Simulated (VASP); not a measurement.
OSZICAR of a VASP run on BaF2 (fluorite):

### OSZICAR
```
       N       E                     dE             d eps       ncg     rms          rms(c)
DAV:   1     0.131455640273E+03    0.13146E+03   -0.13549E+04   512   0.143E+03
DAV:   2    -0.461575817302E+02   -0.17761E+03   -0.17350E+03   640   0.302E+02
DAV:   3    -0.533794291840E+02   -0.72218E+01   -0.72145E+01   752   0.694E+01
DAV:   4    -0.534346265948E+02   -0.55197E-01   -0.55190E-01   624   0.544E+00
DAV:   5    -0.534366141854E+02   -0.19876E-02   -0.19876E-02   736   0.579E-01    0.757E+00
DAV:   6    -0.455657927995E+02    0.78708E+01   -0.43368E+00   680   0.177E+01    0.325E+00
DAV:   7    -0.437403664190E+02    0.18254E+01   -0.15739E+00   528   0.132E+01    0.207E+00
DAV:   8    -0.474635588284E+02   -0.37232E+01   -0.10515E+00   528   0.121E+01    0.833E-01
DAV:   9    -0.438300739915E+02    0.36335E+01   -0.59466E-01   512   0.656E+00    0.102E+00
DAV:  10    -0.442311189421E+02   -0.40104E+00   -0.36608E-01   512   0.550E+00    0.250E-01
DAV:  11    -0.441518531639E+02    0.79266E-01   -0.21590E-02   512   0.148E+00    0.151E-01
DAV:  12    -0.442753397159E+02   -0.12349E+00   -0.62186E-02   512   0.273E+00    0.158E-01
DAV:  13    -0.442786273767E+02   -0.32877E-02   -0.25859E-03   624   0.535E-01    0.615E-02
DAV:  14    -0.442787030014E+02   -0.75625E-04   -0.10561E-03   608   0.301E-01    0.360E-02
DAV:  15    -0.442793135827E+02   -0.61058E-03   -0.29427E-04   552   0.213E-01    0.882E-03
DAV:  16    -0.442792363318E+02    0.77251E-04   -0.23809E-05   560   0.736E-02    0.641E-03
DAV:  17    -0.442794621754E+02   -0.22584E-03   -0.59272E-05   512   0.858E-02    0.587E-03
DAV:  18    -0.442794801345E+02   -0.17959E-04   -0.84168E-06   608   0.371E-02    0.230E-03
DAV:  19    -0.442794803656E+02   -0.23115E-06   -0.10668E-06   568   0.127E-02    0.668E-04
DAV:  20    -0.442794819115E+02   -0.15458E-05   -0.93648E-07   528   0.121E-02    0.124E-03
DAV:  21    -0.442794818037E+02    0.10776E-06   -0.82930E-08   552   0.319E-03    0.665E-04
DAV:  22    -0.442794820092E+02   -0.20554E-06   -0.19752E-07   400   0.463E-03    0.214E-04
DAV:  23    -0.442794820243E+02   -0.15031E-07   -0.17088E-08   272   0.116E-03
   1 F= -.44279482E+02 E0= -.44279482E+02  d E =-.235982E-16
```

**Question.** Which electronic solver shows in the log?

**Answer.** It is blocked Davidson (ALGO = Normal, or the opening steps of other solvers). The INCAR had ALGO = Normal.

**Question.** Can the final energy be trusted as converged?

**Answer.** The calculation finished and met its thresholds. It stopped with EDIFF = 1E-7, NELM = 100 (r2SCAN+rVV10, plane waves, VASP's PBE PAW potentials (set 64)).

The compound is BaF2 in the fluorite structure. This cell is one point of a volume scan, at 1.06 of the reference volume.
